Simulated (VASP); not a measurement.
Level of theory: PBE GGA, VASP's PBE PAW potentials (set 64) (plane waves; VASP).

VASP ran on this input.

POSCAR:
```
Sn
1.0
 -2.9993000000   2.8296000000   1.5522980000
  2.9993000000  -2.8296000000   1.5522980000
  2.9993000000   2.8296000000  -1.5522980000
Sn
2
direct
  0.2500000000   0.7500000000   0.5000000000
  0.0000000000   0.0092900000   0.0092900000
```

### KPOINTS
```
Automatic mesh
0
Gamma
12 12 12
0 0 0
```

INCAR:
```
ALGO  =  Normal
EDIFF  =  1E-6
ENCUT  =  400
GGA  =  PE
ISIF  =  2
ISMEAR  =  1
LASPH  =  .TRUE.
LCHARG  =  .FALSE.
LMAXMIX  =  4
LREAL  =  .FALSE.
LWAVE  =  .FALSE.
NELM  =  100
PREC  =  Accurate
SIGMA  =  0.1
SYSTEM  =  Sn
```

POTCAR, in this order: Sn_d (PBE.64 set). Program: vasp_std.

The resulting files:

**OSZICAR**
```
       N       E                     dE             d eps       ncg     rms          rms(c)
DAV:   1     0.186878830602E+03    0.18688E+03   -0.13121E+04 17204   0.212E+03
DAV:   2     0.869091785728E+01   -0.17819E+03   -0.17614E+03 17186   0.408E+02
DAV:   3    -0.708644940548E+01   -0.15777E+02   -0.15613E+02 19682   0.130E+02
DAV:   4    -0.753000975400E+01   -0.44356E+00   -0.44196E+00 19706   0.240E+01
DAV:   5    -0.754650467011E+01   -0.16495E-01   -0.16494E-01 23044   0.414E+00    0.253E+00
DAV:   6    -0.752774939780E+01    0.18755E-01   -0.34279E-02 22360   0.297E+00    0.142E+00
DAV:   7    -0.752227261731E+01    0.54768E-02   -0.22353E-02 22202   0.234E+00    0.170E-01
DAV:   8    -0.752216110011E+01    0.11152E-03   -0.21619E-03 19908   0.699E-01    0.347E-02
DAV:   9    -0.752216951604E+01   -0.84159E-05   -0.62511E-05 21198   0.840E-02    0.132E-02
DAV:  10    -0.752216756909E+01    0.19469E-05   -0.74224E-06 20402   0.391E-02    0.224E-03
DAV:  11    -0.752216760953E+01   -0.40435E-07   -0.35671E-07  9172   0.846E-03
   1 F= -.75221676E+01 E0= -.75222051E+01  d E =0.112350E-03
```

**OUTCAR**
```
------------------------ aborting loop because EDIFF is reached ----------------------------------------
  FORCE on cell =-STRESS in cart. coord.  units (eV):
  Direction    XX          YY          ZZ          XY          YZ          ZX
  --------------------------------------------------------------------------------------
  Total        0.1300781      2.5688160      1.7549394      0.0000000      0.0000000      0.0331962
  in kB        3.9548930     78.1022472     53.3571549      0.0000000      0.0000000      1.0092955
  external PRESSURE =      45.1380984 kB  Pullay stress =       0.0000000 kB
  volume of cell :       52.70
      direct lattice vectors                 reciprocal lattice vectors
    -2.999300000  2.829600000  1.552298000     0.000000000  0.176703421  0.322103101
     2.999300000 -2.829600000  1.552298000     0.166705565  0.000000000  0.322103101
     2.999300000  2.829600000 -1.552298000     0.166705565  0.176703421  0.000000000
 POSITION                                       TOTAL-FORCE (eV/Angst)
 -----------------------------------------------------------------------------------
      2.99930     -0.00000      0.77615         0.135975      0.000000     -0.165633
      0.05573      0.00000      0.00000        -0.135975     -0.000000      0.165633
 -----------------------------------------------------------------------------------
    total drift:                               -0.000032     -0.000001      0.000001
  FREE ENERGIE OF THE ION-ELECTRON SYSTEM (eV)
  ---------------------------------------------------
  free  energy   TOTEN  =        -7.5221676095 eV

  energy  without entropy=       -7.5222799597  energy(sigma->0) =       -7.52220506
```
(Selected blocks of OUTCAR.)

The compound is Sn in the beta structure. The cell was not relaxed at this level.
